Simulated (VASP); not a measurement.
# Which face does Re expose?, part 4 of 5

How do surface energy, work function and relaxation of Re depend on the face?

VASP 6.6.1; PBE; plane waves and PAW (Re).

So far. Step 4 (Relaxing the slab, 8 atoms, face Re(0001)): The run ended after 11 ionic steps, 0.216 eV below its first step, once the forces on the free atoms met EDIFFG = -0.03. Step 5 (Vacuum level and density of states, 8 atoms, face …): The vacuum level lies 4.90 eV above the Fermi level at the upper face; both faces agree, as the slab has next to no dipole.

## Step 6: Surface relaxation, 12 atoms, face Re(10-10)

System of this step: Re(10-10). The cell holds 12 atoms: 12 Re. Its edges and angles: a = 2.774 Å, b = 4.481 Å, c = 27.812 Å, α = 90.0°, β = 90.0°, γ = 90.0°. It derives from Re. 12 layers of hcp Re, cut at this functional's lattice. Vacuum lies along c.

Input file INCAR:

```
SYSTEM = Re
PREC = Normal
ENCUT = 320
EDIFF = 1E-05
NELM = 120
ISMEAR = 1
SIGMA = 0.15
LREAL = .FALSE.
ALGO = Fast
GGA = PE
NBANDS = 54
LASPH = .TRUE.
LORBIT = 11
LWAVE = .FALSE.
LCHARG = .FALSE.
KPAR = 4
IBRION = 2
NSW = 40
ISIF = 2
EDIFFG = -0.03
POTIM = 0.4
MAXMIX = 40
```

Input file POSCAR:

```
Re
1.0
    2.7739590733      0.0000000000      0.0000000000
    0.0000000000      4.4809472221      0.0000000000
    0.0000000000      0.0000000000     27.8123681415
Re
12
Direct
    0.0000000000      0.0000000000      0.2696642000
    0.5000000000      0.0000000000      0.3560401200
    0.5000000000      0.5000000000      0.2984561700
    0.0000000000      0.0000000000      0.4424160500
    0.0000000000      0.5000000000      0.3848321000
    0.5000000000      0.0000000000      0.5287919800
    0.5000000000      0.5000000000      0.4712080200
    0.0000000000      0.0000000000      0.6151679000
    0.0000000000      0.5000000000      0.5575839500
    0.5000000000      0.0000000000      0.7015438300
    0.5000000000      0.5000000000      0.6439598800
    0.0000000000      0.5000000000      0.7303358000
```

Input file KPOINTS:

```
Automatic mesh
0
Gamma
11 7 1
0 0 0
```

PAW data sets: Re (PBE family, release 64).

The run is started by

```bash
$ mpirun -np 4 vasp_std
```

What it wrote:

```text
[banner, memory and clock lines left out]
running    4 mpi-ranks, on    1 nodes
 distrk:  each k-point on    1 cores,    4 groups
 distr:  one band on    1 cores,    1 groups

 POSCAR found type information on POSCAR Re
 POSCAR found :  1 types and      12 ions
 LDA part: xc-table for (Slater+PW92), standard interpolation
 POSCAR, INCAR and KPOINTS ok, starting setup
 FFT: planning ... GRIDC
 FFT: planning ... GRID_SOFT
 FFT: planning ... GRID
 WAVECAR not read
 entering main loop
       N       E                     dE             d eps       ncg     rms          rms(c)
DAV:   1     0.899560304547E+03    0.89956E+03   -0.22728E+04  4120   0.135E+03
DAV:   2     0.439141234258E+02   -0.85565E+03   -0.77505E+03  4280   0.154E+03
DAV:   3    -0.122502581624E+03   -0.16642E+03   -0.15636E+03  5040   0.557E+02
DAV:   4    -0.147124604708E+03   -0.24622E+02   -0.22251E+02  4560   0.226E+02
DAV:   5    -0.152991696820E+03   -0.58671E+01   -0.55279E+01  5082   0.641E+01    0.966E+01
RMM:   6    -0.159074978205E+03   -0.60833E+01   -0.16869E+01  3006   0.683E+01    0.411E+01
RMM:   7    -0.346314230699E+03   -0.18724E+03   -0.41190E+02  4698   0.270E+02    0.148E+02
RMM:   8    -0.362753119416E+03   -0.16439E+02   -0.33263E+02  4644   0.923E+01    0.928E+01
RMM:   9    -0.158053161111E+03    0.20470E+03   -0.48423E+01  3482   0.122E+02    0.208E+01
RMM:  10    -0.140840619871E+03    0.17213E+02   -0.61659E+01  3682   0.412E+01    0.111E+01
RMM:  11    -0.143094605522E+03   -0.22540E+01   -0.22167E+01  4426   0.208E+01    0.598E+00
RMM:  12    -0.143788305310E+03   -0.69370E+00   -0.47192E+00  3931   0.138E+01    0.564E+00
RMM:  13    -0.143926972938E+03   -0.13867E+00   -0.33194E+00  4438   0.733E+00    0.560E+00
RMM:  14    -0.144275002756E+03   -0.34803E+00   -0.11921E+00  4458   0.436E+00    0.575E+00
RMM:  15    -0.144228720558E+03    0.46282E-01   -0.11335E+00  4621   0.272E+00    0.498E+00
RMM:  16    -0.144082713982E+03    0.14601E+00   -0.96740E-01  4230   0.396E+00    0.333E+00
RMM:  17    -0.144131350076E+03   -0.48636E-01   -0.73306E-01  4590   0.207E+00    0.282E+00
RMM:  18    -0.144158866621E+03   -0.27517E-01   -0.45568E-01  4621   0.166E+00    0.233E+00
RMM:  19    -0.144186574983E+03   -0.27708E-01   -0.34623E-01  4601   0.130E+00    0.180E+00
RMM:  20    -0.144207772446E+03   -0.21197E-01   -0.22626E-01  4579   0.102E+00    0.150E+00
RMM:  21    -0.144222067985E+03   -0.14296E-01   -0.15365E-01  4337   0.908E-01    0.129E+00
RMM:  22    -0.144233716266E+03   -0.11648E-01   -0.12987E-01  4285   0.849E-01    0.751E-01
RMM:  23    -0.144243165890E+03   -0.94496E-02   -0.94136E-02  4613   0.509E-01    0.634E-01
RMM:  24    -0.144249987104E+03   -0.68212E-02   -0.69611E-02  4422   0.418E-01    0.523E-01
RMM:  25    -0.144254034355E+03   -0.40473E-02   -0.43911E-02  3989   0.475E-01    0.400E-01
RMM:  26    -0.144258370429E+03   -0.43361E-02   -0.42799E-02  3796   0.273E-01    0.277E-01
RMM:  27    -0.144261102309E+03   -0.27319E-02   -0.26873E-02  3465   0.266E-01    0.173E-01
RMM:  28    -0.144263760359E+03   -0.26581E-02   -0.26434E-02  3307   0.216E-01    0.120E-01
RMM:  29    -0.144265577416E+03   -0.18171E-02   -0.17810E-02  3057   0.213E-01    0.101E-01
RMM:  30    -0.144267309521E+03   -0.17321E-02   -0.17077E-02  2961   0.215E-01    0.960E-02
[...]
RMM:  52    -0.144275458095E+03   -0.55623E-04   -0.54877E-04  1988   0.139E-01    0.342E-02
RMM:  53    -0.144275504787E+03   -0.46691E-04   -0.44927E-04  1956   0.137E-01    0.280E-02
RMM:  54    -0.144275546816E+03   -0.42029E-04   -0.41893E-04  1932   0.142E-01    0.344E-02
RMM:  55    -0.144275584216E+03   -0.37400E-04   -0.34699E-04  1930   0.144E-01    0.294E-02
RMM:  56    -0.144275613713E+03   -0.29497E-04   -0.32525E-04  1949   0.140E-01    0.326E-02
RMM:  57    -0.144275642488E+03   -0.28775E-04   -0.26815E-04  1900   0.134E-01    0.314E-02
RMM:  58    -0.144275668435E+03   -0.25947E-04   -0.25192E-04  1900   0.134E-01    0.313E-02
RMM:  59    -0.144275690276E+03   -0.21841E-04   -0.20719E-04  1897   0.132E-01    0.362E-02
RMM:  60    -0.144275672556E+03    0.17720E-04   -0.13057E-04  1881   0.128E-01    0.320E-02
RMM:  61    -0.144275683106E+03   -0.10550E-04   -0.82813E-05  1905   0.125E-01    0.446E-02
RMM:  62    -0.144275693142E+03   -0.10036E-04   -0.10140E-04  1887   0.119E-01    0.327E-02
RMM:  63    -0.144275702727E+03   -0.95851E-05   -0.98677E-05  1852   0.115E-01
   1 F= -.14427570E+03 E0= -.14427459E+03  d E =-.144276E+03
 curvature:   0.00 expect dE= 0.000E+00 dE for cont linesearch  0.000E+00
 trial: gam= 0.00000 g(F)=  0.207E+00 g(S)=  0.000E+00 ort = 0.000E+00 (trialstep = 0.100E+01)
 search vector abs. value=  0.207E+00
 bond charge predicted
       N       E                     dE             d eps       ncg     rms          rms(c)
DAV:   1    -0.144294112585E+03   -0.18419E-01   -0.28119E+01  4088   0.252E+01    0.149E+00
RMM:   2    -0.144323384287E+03   -0.29272E-01   -0.40282E-01  2839   0.142E+01    0.164E+00
RMM:   3    -0.144406285977E+03   -0.82902E-01   -0.80387E-01  3709   0.394E+00    0.184E+00
RMM:   4    -0.144418541779E+03   -0.12256E-01   -0.13398E-01  3902   0.142E+00    0.212E+00
RMM:   5    -0.144422626519E+03   -0.40847E-02   -0.42425E-02  4344   0.646E-01    0.211E+00
RMM:   6    -0.144422166844E+03    0.45967E-03   -0.20791E-02  4099   0.572E-01    0.209E+00
RMM:   7    -0.144423280339E+03   -0.11135E-02   -0.20792E-02  3744   0.984E-01    0.196E+00
RMM:   8    -0.144446835008E+03   -0.23555E-01   -0.34254E-02  3998   0.104E+00    0.219E+00
RMM:   9    -0.144439473459E+03    0.73615E-02   -0.96196E-03  3634   0.618E-01    0.202E+00
RMM:  10    -0.144439802655E+03   -0.32920E-03   -0.86524E-03  3971   0.380E-01    0.189E+00
RMM:  11    -0.144440225912E+03   -0.42326E-03   -0.38799E-03  4099   0.169E-01    0.184E+00
RMM:  12    -0.144441737653E+03   -0.15117E-02   -0.26820E-03  3551   0.143E-01    0.182E+00
RMM:  13    -0.144438318863E+03    0.34188E-02   -0.15960E-03  3591   0.192E-01    0.187E+00
RMM:  14    -0.144421296494E+03    0.17022E-01   -0.74370E-03  4700   0.700E-01    0.198E+00
RMM:  15    -0.144420202074E+03    0.10944E-02   -0.32235E-03  4229   0.152E-01    0.191E+00
RMM:  16    -0.144420423939E+03   -0.22187E-03   -0.12407E-03  3433   0.119E-01    0.186E+00
RMM:  17    -0.144418319557E+03    0.21044E-02   -0.19619E-03  4316   0.199E-01    0.183E+00
RMM:  18    -0.144416178210E+03    0.21413E-02   -0.25327E-03  4370   0.229E-01    0.180E+00
RMM:  19    -0.144420222376E+03   -0.40442E-02   -0.47075E-03  4716   0.716E-01    0.162E+00
RMM:  20    -0.144421160294E+03   -0.93792E-03   -0.21247E-03  4683   0.434E-01    0.139E+00
RMM:  21    -0.144419564931E+03    0.15954E-02   -0.34526E-04  2605   0.181E-01    0.143E+00
RMM:  22    -0.144419544817E+03    0.20113E-04   -0.46059E-04  3357   0.175E-01    0.145E+00
RMM:  23    -0.144419358853E+03    0.18596E-03   -0.13187E-04  1908   0.111E-01    0.144E+00
RMM:  24    -0.144415714392E+03    0.36445E-02   -0.24054E-03  4666   0.343E-01    0.145E+00
RMM:  25    -0.144414807386E+03    0.90701E-03   -0.18873E-03  4642   0.260E-01    0.154E+00
RMM:  26    -0.144414696322E+03    0.11106E-03   -0.11794E-03  3638   0.101E-01    0.154E+00
RMM:  27    -0.144414617881E+03    0.78441E-04   -0.74179E-04  3303   0.107E-01    0.158E+00
RMM:  28    -0.144414623710E+03   -0.58295E-05   -0.74518E-04  3604   0.134E-01    0.159E+00
RMM:  29    -0.144414791151E+03   -0.16744E-03   -0.16906E-03  4646   0.310E-01    0.182E+00
RMM:  30    -0.144414868321E+03   -0.77171E-04   -0.69046E-04  3566   0.110E-01    0.182E+00
RMM:  31    -0.144414794754E+03    0.73567E-04   -0.22242E-04  2488   0.111E-01    0.180E+00
RMM:  32    -0.144414824783E+03   -0.30029E-04   -0.20192E-04  2448   0.102E-01    0.189E+00
RMM:  33    -0.144414825419E+03   -0.63590E-06   -0.97364E-05  2214   0.140E-01
   2 F= -.14441483E+03 E0= -.14441307E+03  d E =-.139123E+00
[... from here on, the cycles between the ionic steps are left out ...]
   3 F= -.14443141E+03 E0= -.14442905E+03  d E =-.155706E+00
   4 F= -.14444666E+03 E0= -.14444450E+03  d E =-.152527E-01
   5 F= -.14445103E+03 E0= -.14444925E+03  d E =-.196221E-01
   6 F= -.14445469E+03 E0= -.14445310E+03  d E =-.365920E-02
   7 F= -.14445579E+03 E0= -.14445435E+03  d E =-.476224E-02
   8 F= -.14445608E+03 E0= -.14445500E+03  d E =-.504806E-02
   9 F= -.14445623E+03 E0= -.14445496E+03  d E =-.520067E-02
  10 F= -.14445625E+03 E0= -.14445507E+03  d E =-.521641E-02
  11 F= -.14445626E+03 E0= -.14445504E+03  d E =-.523116E-02
  12 F= -.14445626E+03 E0= -.14445506E+03  d E =-.522498E-02
  13 F= -.14445702E+03 E0= -.14445569E+03  d E =-.763885E-03
  14 F= -.14445708E+03 E0= -.14445576E+03  d E =-.825218E-03
 curvature:   1.70 expect dE= 0.840E-03 dE for cont linesearch  0.903E-05
 trial: gam= 0.32485 g(F)=  0.493E-03 g(S)=  0.000E+00 ort = 0.819E-04 (trialstep = 0.159E+01)
 search vector abs. value=  0.680E-03
 bond charge predicted
       N       E                     dE             d eps       ncg     rms          rms(c)
DAV:   1    -0.144456788070E+03    0.28525E-03   -0.22087E-01  3978   0.229E+00    0.429E-01
RMM:   2    -0.144457033548E+03   -0.24548E-03   -0.37421E-03  2960   0.117E+00    0.409E-01
RMM:   3    -0.144457555814E+03   -0.52227E-03   -0.51236E-03  3652   0.360E-01    0.413E-01
RMM:   4    -0.144457689032E+03   -0.13322E-03   -0.68242E-04  3162   0.123E-01    0.459E-01
RMM:   5    -0.144457772176E+03   -0.83144E-04   -0.91245E-05  2272   0.927E-02    0.510E-01
RMM:   6    -0.144457894844E+03   -0.12267E-03   -0.27665E-05  1666   0.115E-01    0.554E-01
RMM:   7    -0.144457907328E+03   -0.12484E-04   -0.11314E-05  1591   0.146E-01    0.570E-01
RMM:   8    -0.144457938824E+03   -0.31496E-04   -0.39765E-06  1583   0.176E-01    0.605E-01
RMM:   9    -0.144457892953E+03    0.45871E-04   -0.88705E-06  1705   0.214E-01    0.537E-01
RMM:  10    -0.144457900391E+03   -0.74378E-05   -0.18478E-05  1825   0.218E-01
  15 F= -.14445790E+03 E0= -.14445657E+03  d E =-.818963E-03
 trial-energy change:   -0.000819  1 .order   -0.000484   -0.000826   -0.000142
 step:   1.6710(harm=  1.9211)  dis= 0.00423  next Energy=  -144.457904 (dE=-0.823E-03)
 reached required accuracy - stopping structural energy minimisation
```

It took 12 min on 4 MPI ranks of AMD EPYC 7R43, shared host; peak memory 0.97 GiB; 48 min of CPU time.

OUTCAR, selected parts (step 6):

```text
   k-points           NKPTS =     24   k-points in BZ     NKDIM =     24   number of bands    NBANDS=     54

   ENCUT  =  320.0 eV  23.52 Ry    4.85 a.u.   4.05  6.54 40.57*2*pi/ulx,y,z

   NELECT =      84.0000    total number of electrons

 E-fermi :   1.8416

 k-point     1 :       0.0000    0.0000    0.0000
  band No.  band energies     occupation
    ...
     42       1.4099      2.00036
     43       1.4539      2.00157
     44       1.5124      2.00809
     45       1.7588      1.79490
     46       1.8047      1.40344
     47       2.0421     -0.06763
     48       2.0508     -0.06394
     49       2.1193     -0.02510
     50       2.1999     -0.00376
     51       2.5587     -0.00000
    ...

  Total       -6.9638260    -11.3539298     -2.5595061      0.0000000      0.0000000      0.0000000
  in kB      -32.2738403    -52.6197693    -11.8620269      0.0000000      0.0000000      0.0000000
  external PRESSURE =     -32.2518789 kB  Pullay stress =       0.0000000 kB

 POSITION                                       TOTAL-FORCE (eV/Angst)
 -----------------------------------------------------------------------------------
      0.00000      0.00000      7.61925         0.000000      0.000000     -0.001290
      1.38698      0.00000      9.89222         0.000000      0.000000      0.026771
      1.38698      2.24047      8.28284         0.000000      0.000000      0.010512
      0.00000      0.00000     12.30490         0.000000      0.000000      0.001198
      0.00000      2.24047     10.67622         0.000000      0.000000     -0.011478
      1.38698      0.00000     14.71856         0.000000      0.000000     -0.018014
      1.38698      2.24047     13.09381         0.000000      0.000000      0.018014
      0.00000      0.00000     17.13615         0.000000      0.000000      0.011478
      0.00000      2.24047     15.50747         0.000000      0.000000     -0.001198
      1.38698      0.00000     19.52952         0.000000      0.000000     -0.010512
      1.38698      2.24047     17.92015         0.000000      0.000000     -0.026771
      0.00000      2.24047     20.19312         0.000000      0.000000      0.001290
 -----------------------------------------------------------------------------------
    total drift:                               -0.000000      0.000000      0.000000

  FREE ENERGIE OF THE ION-ELECTRON SYSTEM (eV)
  ---------------------------------------------------
  free  energy   TOTEN  =      -144.4579003908 eV

  energy  without entropy=     -144.4538978041  energy(sigma->0) =     -144.45656620

[... 1 part as in an earlier step ...]

[... 15 further parts left out ...]
```

CONTCAR:

```
Re
   1.00000000000000
     2.7739590732999999    0.0000000000000000    0.0000000000000000
     0.0000000000000000    4.4809472221000002    0.0000000000000000
     0.0000000000000000    0.0000000000000000   27.8123681414999986
  Re
    12
Direct
     0.0000000000000000    0.0000000000000000    0.2739517678187561
     0.5000000000000000    0.0000000000000000    0.3556768836574067
     0.5000000000000000    0.5000000000000000    0.2978115544175429
     0.0000000000000000    0.0000000000000000    0.4424253056204033
     0.0000000000000000    0.5000000000000000    0.3838658114969357
     0.5000000000000000    0.0000000000000000    0.5292089912242464
     0.5000000000000000    0.5000000000000000    0.4707910087757536
     0.0000000000000000    0.0000000000000000    0.6161341885030643
     0.0000000000000000    0.5000000000000000    0.5575746943795966
     0.5000000000000000    0.0000000000000000    0.7021884455824569
     0.5000000000000000    0.5000000000000000    0.6443231163425935
     0.0000000000000000    0.5000000000000000    0.7260482321812439
```

The run keeps the 8 symmetry operations of its start, so it cannot find a distortion of lower symmetry.

Relaxation path:

```csv
step,energy less that of the first step (eV),largest force (eV/Å)
1,0.0000,1.3460
2,-0.1391,0.5657
3,-0.1557,0.3800
4,-0.1710,0.2150
5,-0.1753,0.1764
6,-0.1790,0.0711
7,-0.1801,0.0644
8,-0.1804,0.1037
9,-0.1805,0.0735
10,-0.1805,0.0940
11,-0.1806,0.0803
12,-0.1806,0.0896
13,-0.1813,0.0432
14,-0.1814,0.0505
15,-0.1822,0.0268
```

The atoms that moved most (Å):

```csv
atom,dx,dy,dz,length
Re12,0.000,0.000,-0.119,0.119
Re1,0.000,0.000,0.119,0.119
Re8,0.000,0.000,0.027,0.027
Re5,0.000,0.000,-0.027,0.027
Re3,0.000,0.000,-0.018,0.018
Re10,0.000,0.000,0.018,0.018
Re7,0.000,0.000,-0.012,0.012
Re6,0.000,0.000,0.012,0.012
```

Final coordinates:

```cif
data_structure
_symmetry_space_group_name_H-M 'P 1'
_symmetry_Int_Tables_number 1
_cell_length_a 2.7740
_cell_length_b 4.4809
_cell_length_c 27.8124
_cell_angle_alpha 90.000
_cell_angle_beta 90.000
_cell_angle_gamma 90.000
_cell_volume 345.71
loop_
_atom_site_label
_atom_site_type_symbol
_atom_site_fract_x
_atom_site_fract_y
_atom_site_fract_z
_atom_site_occupancy
Re1 Re 0.00000 0.00000 0.27395 1
Re2 Re 0.50000 0.00000 0.35568 1
Re3 Re 0.50000 0.50000 0.29781 1
Re4 Re 0.00000 0.00000 0.44243 1
Re5 Re 0.00000 0.50000 0.38387 1
Re6 Re 0.50000 0.00000 0.52921 1
Re7 Re 0.50000 0.50000 0.47079 1
Re8 Re 0.00000 0.00000 0.61613 1
Re9 Re 0.00000 0.50000 0.55757 1
Re10 Re 0.50000 0.00000 0.70219 1
Re11 Re 0.50000 0.50000 0.64432 1
Re12 Re 0.00000 0.50000 0.72605 1
```

This step gave:

| Property | Result |
| --- | --- |
| electronic cycles | 216 |
| electrons | 84 |
| free energy (TOTEN) | -144.4579 eV |
| energy at zero smearing | -144.4566 eV |
| Fermi energy | 1.842 eV |

The run ended after 15 ionic steps, 0.182 eV below its first step, once the forces on the free atoms met EDIFFG = -0.03.

[end of part 4 of 5]

[Lines on the potential files, build, host, timing and source positions are cut from VASP's logs without a mark.]

[Logs are printed without paths, hosts, clocks, repeated set-up lines and the standing remarks that a program may print on its own settings, such as how far it seeks lower states.]

[Hosts, paths, dates, database ids (printed as entryN), source tags and the programs' standing remarks are cut or masked in the printed files.]

[Runs that stopped without an error message from VASP are left out.]

[In band tables of VASP the shares of atoms and orbitals are scaled to a sum of 1 inside the atoms' spheres.]
